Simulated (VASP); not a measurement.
OSZICAR of a VASP run on Mg3Sb2 (a-la2o3):

### OSZICAR
```
       N       E                     dE             d eps       ncg     rms          rms(c)
DAV:   1     0.606933676115E+02    0.60693E+02   -0.55143E+03  1200   0.102E+03
DAV:   2    -0.979089161440E+01   -0.70484E+02   -0.65546E+02  1488   0.154E+02
DAV:   3    -0.140359775916E+02   -0.42451E+01   -0.39744E+01  1544   0.410E+01
DAV:   4    -0.141104576603E+02   -0.74480E-01   -0.74213E-01  1432   0.554E+00
DAV:   5    -0.141114625593E+02   -0.10049E-02   -0.10047E-02  1472   0.757E-01    0.542E+00
DAV:   6    -0.137115595530E+02    0.39990E+00   -0.42102E-01  1296   0.330E+00    0.358E+00
DAV:   7    -0.136006375557E+02    0.11092E+00   -0.37491E-01  1352   0.319E+00    0.117E+00
DAV:   8    -0.135960725282E+02    0.45650E-02   -0.20571E-02  1328   0.928E-01    0.115E-01
DAV:   9    -0.135959623888E+02    0.11014E-03   -0.11122E-03  1452   0.247E-01    0.303E-02
DAV:  10    -0.135959480287E+02    0.14360E-04   -0.11346E-04  1412   0.691E-02    0.962E-03
DAV:  11    -0.135959465187E+02    0.15100E-05   -0.54685E-06  1420   0.171E-02    0.410E-03
DAV:  12    -0.135959454505E+02    0.10682E-05   -0.16613E-06   940   0.829E-03    0.241E-03
DAV:  13    -0.135959456756E+02   -0.22509E-06   -0.16109E-07   672   0.333E-03
   1 F= 0.37626817E+01 E0= 0.37629829E+01  d E =0.376268E+01
```

### Question
Which electronic solver shows in the log?

### Answer
It is blocked Davidson (ALGO = Normal, or the opening steps of other solvers). The INCAR had ALGO = Normal.

### Question
Can the final energy be trusted as converged?

### Answer
The run converged. It stopped with EDIFF = 1E-6, NELM = 100, NSW = 40 and EDIFFG = -0.02 after 1 ionic step (PBEsol GGA, plane waves, VASP's PBE PAW potentials (set 64)).

The compound is Mg3Sb2 in the a-la2o3 structure. This run relaxes it under an external pressure of 30 GPa (PSTRESS = 300), so F and E0 in the last line include the pV term: F is an enthalpy, while the DAV lines give the energy without pV.
